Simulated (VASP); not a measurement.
# TiCl2 (Fm-3m) in VASP: single point with r2SCAN

Aim: the single point of TiCl2 with r2SCAN.

Everything below comes from runs of VASP 6.6.1. Logs are shortened: lines on timing, memory, paths and dates and some standing lists are left out, and cuts for length are marked.

### 1 The cell of the first run

It takes space group Fm-3m (No. 225, cubic). The conventional cell has a = 6.260 Å, b = 6.260 Å, c = 6.260 Å, α = 90.00°, β = 90.00°, γ = 90.00°. Within 3.6 Å of Ti (site symmetry m-3m) lie 8 Cl at 2.71 Å. Cl (site symmetry -43m) has 4 Ti at 2.71 Å and 6 Cl at 3.13 Å within 3.6 Å.

### 2 Single point, r2SCAN, collinear spin

Contents of POSCAR:

```
TiCl2
1.0
    0.0000000000      3.1297704654      3.1297704654
    3.1297704654      0.0000000000      3.1297704654
    6.2595409308      6.2595409308      0.0000000000
Ti Cl
2 4
Direct
    0.0000000000      1.0000000000      1.0000000000
    0.0000000000      1.0000000000      0.5000000000
    0.2500000000      0.2500000000      0.1250000000
    0.7500000000      0.7500000000      0.3750000000
    0.2500000000      0.2500000000      0.6250000000
    0.7500000000      0.7500000000      0.8750000000
```

Contents of INCAR.step1:

```
PREC = Accurate ; ENCUT = 520
ISMEAR = 0 ; SIGMA = 0.02
LREAL = False ; LASPH = True
NELM = 150 ; ISPIN = 2
MAGMOM = 1 -1 0 0 0 0 ; LMAXMIX = 4
NBANDS = 39 ; GGA = PE
ALGO = Normal ; EDIFF = 1E-4
LWAVE = True ; LCHARG = False
```

Contents of INCAR.step2:

```
PREC = Accurate ; ENCUT = 520
EDIFF = 1E-7 ; ISMEAR = 0
SIGMA = 0.02 ; LREAL = False
LASPH = True ; NELM = 150
ALGO = Normal ; ISIF = 2
LWAVE = False ; LCHARG = False
ISPIN = 2 ; MAGMOM = 1 -1 0 0 0 0
LORBIT = 11 ; LMAXMIX = 4
METAGGA = R2SCAN ; LMIXTAU = True
NBANDS = 39 ; ISTART = 1
```

Contents of KPOINTS:

```
Automatic mesh
0
Gamma
  8 8 4
```

Potentials or basis: VASP PAW PBE potentials, release 64 (Ti_sv, Cl).

Started as:

```
$ cat potpaw_PBE.64/Ti_sv/POTCAR potpaw_PBE.64/Cl/POTCAR > POTCAR
$ cp INCAR.step1 INCAR
$ mpirun -np 1 vasp_std > vasp.out
$ cp INCAR.step2 INCAR
$ mpirun -np 1 vasp_std > vasp.out
```

OUTCAR:

```text
PREC = Accurate
   ENCUT = 520
   EDIFF = 1E-7
   ISMEAR = 0
   LREAL = False
   LASPH = True
   NELM = 150
   ISIF = 2
   ISPIN = 2
   LORBIT = 11
   METAGGA = R2SCAN
   ISTART = 1

 ion  position               nearest neighbor table
   1  0.000  0.000  0.000-   6 2.71   6 2.71   3 2.71   4 2.71   5 2.71   6 2.71   3 2.71   3 2.71

   2  0.000  0.000  0.500-   4 2.71   4 2.71   3 2.71   4 2.71   5 2.71   6 2.71   5 2.71   5 2.71

   3  0.250  0.250  0.125-   1 2.71   1 2.71   1 2.71   2 2.71
   4  0.750  0.750  0.375-   1 2.71   2 2.71   2 2.71   2 2.71
   5  0.250  0.250  0.625-   2 2.71   2 2.71   1 2.71   2 2.71
   6  0.750  0.750  0.875-   1 2.71   2 2.71   1 2.71   1 2.71

  LATTYP: Found a trigonal (rhomboedric) cell.
 ALAT       =     7.6663406523
 COS(alpha) =     0.8333333333

  Lattice vectors:

 A1 = (   6.2595409308,   3.1297704654,  -3.1297704654)
 A2 = (   3.1297704654,   3.1297704654,  -6.2595409308)
 A3 = (   3.1297704654,   6.2595409308,  -3.1297704654)

Analysis of symmetry for initial positions (statically):
=====================================================================
 Subroutine PRICEL returns following result:

  LATTYP: Found a face centered cubic cell.
 ALAT       =     6.2595409308
[... 12 lines left out ...]
 Subroutine GETGRP returns: Found 12 space group operations
 (whereof 12 operations were pure point group operations)
 out of a pool of 12 trial point group operations.

The static configuration has the point symmetry D_3d.

Analysis of symmetry for dynamics (positions and initial velocities):
=====================================================================
 Subroutine PRICEL returns following result:

  LATTYP: Found a face centered cubic cell.
 ALAT       =     6.2595409308
[... 12 lines left out ...]
 Subroutine GETGRP returns: Found 12 space group operations
 (whereof 12 operations were pure point group operations)
 out of a pool of 12 trial point group operations.

The dynamic configuration has the point symmetry D_3d.

Analysis of structural, dynamic, and magnetic symmetry:
=====================================================================
 Subroutine PRICEL returns following result:

  LATTYP: Found a face centered cubic cell.
 ALAT       =     6.2595409308
[... 12 lines left out ...]
 Subroutine GETGRP returns: Found 12 space group operations
 (whereof 12 operations were pure point group operations)
 out of a pool of 12 trial point group operations.

The overall configuration has the point symmetry D_3d.

 Subroutine INISYM returns: Found 12 space group operations
 (whereof 12 operations are pure point group operations),
 and found     2 'primitive' translations

----------------------------------------------------------------------------------------

                                     Primitive cell

  volume of cell :      61.3151

  direct lattice vectors                    reciprocal lattice vectors
     0.000000000  3.129770465  3.129770465    -0.159756124  0.159756124  0.159756124
     3.129770465  0.000000000  3.129770465     0.159756124 -0.159756124  0.159756124
     3.129770465  3.129770465  0.000000000     0.159756124  0.159756124 -0.159756124

  length of vectors
     4.426163839  4.426163839  4.426163839     0.276705724  0.276705724  0.276705724

  position of ions in fractional coordinates (direct lattice)
     0.000000000  0.000000000  0.000000000
     0.250000000  0.250000000  0.250000000
     0.750000000  0.750000000  0.750000000

  ion indices of the primitive-cell ions
   primitive index   ion index
                 1           1
                 2           3
                 3           6

----------------------------------------------------------------------------------------

 KPOINTS: Automatic mesh

Automatic generation of k-mesh.
 Grid dimensions read from file:
 generate k-points for:    8    8    4

 Generating k-lattice:

  Cartesian coordinates                     Fractional coordinates (reciprocal lattice)
    -0.019969516  0.019969516  0.019969516     0.125000000  0.000000000  0.000000000
     0.019969516 -0.019969516  0.019969516     0.000000000  0.125000000  0.000000000
     0.019969516  0.019969516 -0.019969516     0.000000000  0.000000000  0.250000000

  Length of vectors
     0.034588216  0.034588216  0.034588216

  Shift w.r.t. Gamma in fractional coordinates (k-lattice)
     0.000000000  0.000000000  0.000000000

 -----------------------------------------------------------------------------
|                                                                             |
|           W    W    AA    RRRRR   N    N  II  N    N   GGGG   !!!           |
|           W    W   A  A   R    R  NN   N  II  NN   N  G    G  !!!           |
|           W    W  A    A  R    R  N N  N  II  N N  N  G       !!!           |
|           W WW W  AAAAAA  RRRRR   N  N N  II  N  N N  G  GGG   !            |
|           WW  WW  A    A  R   R   N   NN  II  N   NN  G    G                |
|           W    W  A    A  R    R  N    N  II  N    N   GGGG   !!!           |
|                                                                             |
|     Your reciprocal lattice and k-lattice belong to different lattice       |
|     classes:                                                                |
|                                                                             |
|        The reciprocal lattice is rhombohedral (trigonal),                   |
|        whereas your k-lattice is body-centered cubic.                       |
|                                                                             |
|     Results are often still useful ...                                      |
|                                                                             |
 -----------------------------------------------------------------------------

 Subroutine IBZKPT returns following result:
 ===========================================

 Found     35 irreducible k-points:

 Following reciprocal coordinates:
            Coordinates               Weight
  0.000000  0.000000  0.000000      1.000000
  0.125000  0.000000  0.000000      6.000000
  0.250000  0.000000  0.000000      6.000000
  0.375000  0.000000  0.000000      6.000000
  0.500000  0.000000  0.000000      3.000000
  0.125000  0.125000  0.000000      6.000000
[... 16 lines left out ...]
  0.500000  0.000000  0.250000      6.000000
 -0.250000  0.000000  0.250000      6.000000
 [... further k-points ...]
   k-points           NKPTS =     35   k-points in BZ     NKDIM =     35   number of bands    NBANDS=     39
   number of dos      NEDOS =    301   number of ions     NIONS =      6
   total plane-waves  NPLWV =  90720
   dimension x,y,z NGX =    36 NGY =   36 NGZ =   70
   dimension x,y,z NGXF=    72 NGYF=   72 NGZF=  140
   ions per type =               2   4
   NGX,Y,Z   is equivalent  to a cutoff of  13.52, 13.52, 13.15 a.u.
   NGXF,Y,Z  is equivalent  to a cutoff of  27.04, 27.04, 26.29 a.u.
 SYSTEM =  unknown system
   PREC   = accura    normal or accurate (medium, high low for compatibility)
   ISTART =      1    job   : 0-new  1-cont  2-samecut
   ICHARG =      0    charge: 1-file 2-atom 10-const
   ISPIN  =      2    spin polarized calculation?
   LNONCOLLINEAR =      F non collinear calculations
   LSORBIT =      F    spin-orbit coupling
   LASPH  =      T    aspherical Exc in radial PAW
   ENCUT  =  520.0 eV  38.22 Ry    6.18 a.u.   8.23  8.23 16.46*2*pi/ulx,y,z
   NELM   =    150;   NELMIN=  2; NELMDL=  0     # of ELM steps
   EDIFF  = 0.1E-06   stopping-criterion for ELM
   LREAL  =      F    real-space projection
   EDIFFG = 0.1E-05   stopping-criterion for IOM
   NSW    =      0    number of steps for IOM
   IBRION =     -1    ionic relax: 0-MD 1-quasi-New 2-CG
   NFREE  =      0    steps in history (QN), initial steepest desc. (CG)
   ISIF   =      2    stress and relaxation
   ISYM   =      2    0-nonsym 1-usesym 2-fastsym
   POTIM  = 0.5000    time-step for ionic-motion
   TEBEG  =    0.0;   TEEND  =   0.0 temperature during run
   PSTRESS=    0.0 pullay stress
   NELECT =      52.0000    total number of electrons
   NUPDOWN=      -1.0000    fix difference up-down
   EMIN   =  10.00;   EMAX   =-10.00  energy-range for DOS
   EFERMI =   0.00;   METHOD = LEGACY
   ISMEAR =     0;   SIGMA  =   0.02  broadening in eV -4-tet -1-fermi 0-gaus
   EFERMI_NEDOS =   21; number of points for ismear=-14 and -15
   IALGO  =     38    algorithm
   IMIX   =      4    mixing-type and parameters
     AMIX     =   0.40;   BMIX     =  1.00
     AMIX_MAG =   1.60;   BMIX_MAG =  1.00
  volume/ion in A,a.u.               =      20.44       137.92
  Fermi-wavevector in a.u.,A,eV,Ry     =   1.229920  2.324211 20.581570  1.512703
  Thomas-Fermi vector in A             =   2.364788
   LORBIT       =     11    0 simple, 1 ext, 2 COOP (PROOUT), +10 PAW based schemes
   METAGGA = R2SCAN    functional components
   LHFCALC =     F    Hartree Fock is set to
   AEXX    =    0.0000 exact exchange contribution
   IVDW    =     0    specifies the selected vdW correction
   LEPSILON=     F    determine dielectric tensor
   LRPA    =     F    only Hartree local field effects (RPA)
 spin polarized calculation
 Gauss-broadening in eV      SIGMA  =   0.02
  energy-cutoff  :      520.00
  volume of cell :      122.63
 maximum number of plane-waves:      3336
 NGX is ok and might be reduce to    36
   NGX = 17   NGY = 17   NGZ = 33

 number of electron      52.0000002 magnetization       0.0000000

 Free energy of the ion-electron system (eV)
  ---------------------------------------------------
  ext. energy  EPLUGINS =         0.00000000
  ---------------------------------------------------
  free energy    TOTEN  =       -59.72347546 eV

  energy without entropy =      -59.72347546  energy(sigma->0) =      -59.72347546

 E-fermi :   5.6038     XC(G=0): -10.2113

 val. band max:        5.4269643456   @ k =  -0.2500   0.2500   0.0000
 cond. band min:       7.3747989300   @ k =   0.5000   0.0000   0.0000
 fundamental gap:      1.9478345844
 Fermi energy:         5.6038226007

 spin component 1

 k-point     1 :       0.0000    0.0000    0.0000
  band No.  band energies     occupation
      1     -54.1055      1.00000
      2     -52.2822      1.00000
      3     -29.4447      1.00000
      4     -29.4316      1.00000
      5     -29.4311      1.00000
      6     -27.5590      1.00000
[... 973 lines left out ...]
     37      11.5358      0.00000
     38      11.7553      0.00000

 [... further k-points ...]

 spin component 2

 k-point     1 :       0.0000    0.0000    0.0000
  band No.  band energies     occupation
      1     -54.1055      1.00000
      2     -52.2822      1.00000
      3     -29.4447      1.00000
      4     -29.4316      1.00000
      5     -29.4311      1.00000
      6     -27.5590      1.00000
[... 973 lines left out ...]
     37      11.5358      0.00000
     38      11.7553      0.00000

 [... further k-points ...]

 [bands above 38 left out]

------------------------ aborting loop because EDIFF is reached ----------------------------------------

  FORCE on cell =-STRESS in cart. coord.  units (eV):
  Direction    XX          YY          ZZ          XY          YZ          ZX
  --------------------------------------------------------------------------------------
  -------------------------------------------------------------------------------------
  Total        0.2948763      0.2948763      0.2948763      0.0452123     -0.0452123     -0.0452123
  in kB        3.8525921      3.8525921      3.8525921      0.5907044     -0.5907044     -0.5907044
  external PRESSURE =       3.8525921 kB  Pullay stress =       0.0000000 kB

 VOLUME and BASIS-vectors are now :
 -----------------------------------------------------------------------------
  energy-cutoff  :      520.00
  volume of cell :      122.63
      direct lattice vectors                 reciprocal lattice vectors
     0.000000000  3.129770465  3.129770465    -0.159756124  0.159756124  0.159756124
     3.129770465  0.000000000  3.129770465     0.159756124 -0.159756124  0.159756124
     6.259540931  6.259540931  0.000000000     0.079878062  0.079878062 -0.079878062

 POSITION                                       TOTAL-FORCE (eV/Angst)
 -----------------------------------------------------------------------------------
      0.00000      0.00000      0.00000         0.000000      0.000000      0.000000
      3.12977      3.12977      0.00000         0.000000      0.000000      0.000000
      1.56489      1.56489      1.56489        -0.013055     -0.013055      0.013055
      4.69466      4.69466      4.69466         0.013055      0.013055     -0.013055
      4.69466      4.69466      1.56489        -0.013055     -0.013055      0.013055
      7.82443      7.82443      4.69466         0.013055      0.013055     -0.013055
 -----------------------------------------------------------------------------------
    total drift:                               -0.000000      0.000000      0.000000

  FREE ENERGIE OF THE ION-ELECTRON SYSTEM (eV)
  ---------------------------------------------------
  free  energy   TOTEN  =       -59.7234754603 eV

  energy  without entropy=      -59.7234754603  energy(sigma->0) =      -59.72347546

 total charge

# of ion       s       p       d       tot
------------------------------------------
    1        2.081   6.021   1.951  10.053
    2        2.081   6.021   1.951  10.053
    3        1.607   3.601   0.000   5.208
    4        1.607   3.601   0.000   5.208
    5        1.607   3.601   0.000   5.208
    6        1.607   3.601   0.000   5.208
--------------------------------------------------
tot         10.588  26.447   3.903  40.937

 magnetization (x)

# of ion       s       p       d       tot
------------------------------------------
    1        0.014   0.008   1.628   1.650
    2       -0.014  -0.008  -1.628  -1.650
    3       -0.000  -0.012   0.000  -0.012
    4        0.000   0.012   0.000   0.012
    5        0.000   0.012   0.000   0.012
    6       -0.000  -0.012   0.000  -0.012
--------------------------------------------------
tot          0.000   0.000   0.000   0.000
```

Wall time 45 min (1 thread of Oxide Virtual Turin-like, shared host); peak memory 0.51 GiB.

Results:

| Item | Value |
| --- | --- |
| Free energy | -59.7235 eV |
| Pressure | 0.4 GPa |
| Band gap on the k mesh | 1.95 eV |
| Net moment | 0.00 μB per cell |
| Site moments | Ti +1.65, -1.65; Cl -0.01, +0.01 (each value once) μB |
| Valence electrons inside the program's atomic spheres | Ti 10.05; Cl 5.21 |

Caveat: the PAW data sets were made with another functional, which shifts forces and pressure a little.
